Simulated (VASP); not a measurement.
Here is the system:

```
CELL_PARAMETERS angstrom
      0.00000     2.99697     2.99697
      2.99697     0.00000     2.99697
      2.99697     2.99697     0.00000
ATOMIC_POSITIONS crystal
  Al 0.25000 0.25000 0.25000
  Al 0.75000 0.75000 0.75000
  Au 0.00000 0.00000 0.00000
```

All values below come from PBEsol GGA, VASP's PBE PAW potentials (set 64) (plane waves; VASP). Settings: 480 eV cut-off, 14×14×14 Γ-centred mesh, first-order Methfessel-Paxton smearing of 0.10 eV, potentials Al Au.

Each row applies one change to this cell, which was relaxed at other settings and keeps the small stress of the first row; at a fixed cut-off the stress holds a Pulay part, so it need not integrate to ΔE exactly. Stress is in GPa, positive when the cell is compressed.

| change | ΔE (meV/atom) | σxx | σyy | σzz | largest shear component, with its sign (GPa) | largest force (eV/Å) |
|---|---|---|---|---|---|---|
| none | 0.0 | 0.41 | 0.41 | 0.41 | 0.00 | 0.000 |
| uniaxial strain of +0.5 % along z | 0.0 | -0.09 | -0.09 | -0.34 | 0.00 | 0.000 |
| uniaxial strain of -0.5 % along z | 0.4 | 0.92 | 0.92 | 1.16 | 0.00 | 0.000 |
| uniaxial strain of +1.0 % along z | 0.3 | -0.59 | -0.59 | -1.09 | 0.00 | 0.000 |
| uniaxial strain of -1.0 % along z | 1.3 | 1.44 | 1.44 | 1.95 | 0.00 | 0.000 |
| uniaxial strain of +1.5 % along z | 1.1 | -1.05 | -1.05 | -1.82 | 0.00 | 0.000 |
| uniaxial strain of -1.5 % along z | 2.6 | 1.96 | 1.96 | 2.77 | 0.00 | 0.000 |
| uniaxial strain of +2.0 % along z | 2.3 | -1.50 | -1.50 | -2.53 | 0.00 | 0.000 |
| uniaxial strain of -2.0 % along z | 4.4 | 2.50 | 2.50 | 3.63 | 0.00 | 0.000 |
| uniaxial strain of +2.5 % along z | 4.0 | -1.92 | -1.92 | -3.23 | 0.00 | 0.000 |
| uniaxial strain of -2.5 % along z | 6.7 | 3.04 | 3.04 | 4.53 | 0.00 | 0.000 |
| uniaxial strain of +3.0 % along z | 5.9 | -2.34 | -2.34 | -3.91 | 0.00 | 0.000 |
| uniaxial strain of -3.0 % along z | 9.5 | 3.60 | 3.60 | 5.45 | 0.00 | 0.000 |

Failed runs are left out, and for metals the shear rows, which the mesh's noise covers.

The compound is AuAl2 in the fluorite structure. The electron count is odd and the run is not spin-polarised, which forces a metal.
